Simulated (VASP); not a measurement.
OSZICAR of a VASP run on Sr$_{8}$Ti$_{8}$HO$_{23}$:

### OSZICAR
```
       N       E                     dE             d eps       ncg     rms          rms(c)
DAV:   1    -0.382587769101E+03   -0.38259E+03   -0.14084E+01   320   0.177E+01    0.131E+01
DAV:   2    -0.381191694497E+03    0.13961E+01   -0.39798E+00   344   0.755E+00    0.457E+00
DAV:   3    -0.381385528088E+03   -0.19383E+00   -0.61908E-01   392   0.264E+00    0.298E+00
DAV:   4    -0.381329783517E+03    0.55745E-01   -0.25305E-01   376   0.172E+00    0.169E+00
DAV:   5    -0.381339443096E+03   -0.96596E-02   -0.34418E-02   384   0.493E-01    0.106E+00
DAV:   6    -0.381335591230E+03    0.38519E-02   -0.13971E-02   416   0.474E-01    0.528E-01
DAV:   7    -0.381335731578E+03   -0.14035E-03   -0.26593E-03   352   0.133E-01    0.273E-01
DAV:   8    -0.381335485861E+03    0.24572E-03   -0.70265E-04   400   0.104E-01    0.150E-01
DAV:   9    -0.381335473080E+03    0.12781E-04   -0.16987E-04   328   0.400E-02    0.774E-02
DAV:  10    -0.381335457489E+03    0.15591E-04   -0.51092E-05   280   0.279E-02    0.429E-02
DAV:  11    -0.381335455895E+03    0.15939E-05   -0.17118E-05   200   0.150E-02
   1 F= -.38133546E+03 E0= -.38133546E+03  d E =-.236850E-13
```

Question: Which electronic solver shows in the log?

Answer: It is blocked Davidson (ALGO = Normal, or the opening steps of other solvers). The INCAR had ALGO = Normal.

Question: Can the final energy be trusted as converged?

Answer: The calculation finished and met its thresholds. It stopped with EDIFF = 1E-5, NELM = 50 (HSE06 screened hybrid, plane waves, VASP's PBE PAW potentials (set 64)). This is a single point with the atoms held fixed, not a relaxation: forces of up to 0.42 eV/Å remain. The cell is charged, with a uniform compensating background. The supercell is sampled at Γ alone, which is coarse: total energies, pressure and levels can be off, energies of defects by several tenths of an eV.

The cell is a supercell with a defect, built from cubic perovskite SrTiO$_{3}$: one hydrogen in place of an oxygen (H_O2), charge +1. The cell's shape comes from a PBE relaxation. The atoms don't sit on the cubic sites: all Ti are shifted against the oxygens in the same direction, a polar distortion that unstrained bulk SrTiO$_{3}$ doesn't show, so the energy belongs to this distorted structure. The run is not spin-polarised, so no state with unpaired spins was tried.
